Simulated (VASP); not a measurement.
OSZICAR of a VASP run on Nb (bcc):

OSZICAR:
```
       N       E                     dE             d eps       ncg     rms          rms(c)
DAV:   1     0.975222893840E+02    0.97522E+02   -0.67288E+03    80   0.108E+03
DAV:   2    -0.383340829828E+01   -0.10136E+03   -0.98812E+02    88   0.378E+02
DAV:   3    -0.793798105109E+01   -0.41046E+01   -0.39781E+01   102   0.665E+01
DAV:   4    -0.833570216328E+01   -0.39772E+00   -0.39498E+00   114   0.193E+01
DAV:   5    -0.835641282775E+01   -0.20711E-01   -0.20656E-01   120   0.322E+00    0.669E+00
DAV:   6    -0.789510249771E+01    0.46131E+00   -0.83188E-01   122   0.115E+01    0.255E+00
DAV:   7    -0.780830843492E+01    0.86794E-01   -0.34658E-01   122   0.705E+00    0.112E+00
DAV:   8    -0.780860265438E+01   -0.29422E-03   -0.15034E-02    86   0.184E+00    0.885E-02
DAV:   9    -0.780866184686E+01   -0.59192E-04   -0.77432E-04   132   0.339E-01    0.242E-02
DAV:  10    -0.780867045464E+01   -0.86078E-05   -0.15974E-05    88   0.554E-02    0.875E-03
DAV:  11    -0.780866807586E+01    0.23788E-05   -0.22463E-06    64   0.264E-02    0.379E-03
DAV:  12    -0.780866815489E+01   -0.79032E-07   -0.78122E-07    52   0.161E-02
   1 F= -.78086682E+01 E0= -.78049995E+01  d E =-.110059E-01
```

**Question.** Which electronic solver shows in the log?

**Answer.** It is blocked Davidson (ALGO = Normal, or the opening steps of other solvers). The INCAR had ALGO = Normal.

**Question.** Can the final energy be trusted as converged?

**Answer.** Only as far as self-consistency goes: the electronic loop converged, but the 2×2×2 k-mesh is too coarse for a metal, so the energy should not be trusted as converged in k-points. The loop ran with EDIFF = 1E-6, NELM = 100 (PBE GGA, plane waves, VASP's PBE PAW potentials (set 64)).

The compound is Nb in the bcc structure. The cell was not relaxed at this level, and it is slightly strained from cubic to orthorhombic. The k-mesh is coarse (spacing up to 1.36 per Å, 2π included), so the numbers may not be converged in it. The run is one of a series of settings (KPOINTS 2×2×2 Monkhorst-Pack mesh against the base run), some of them coarse on purpose.
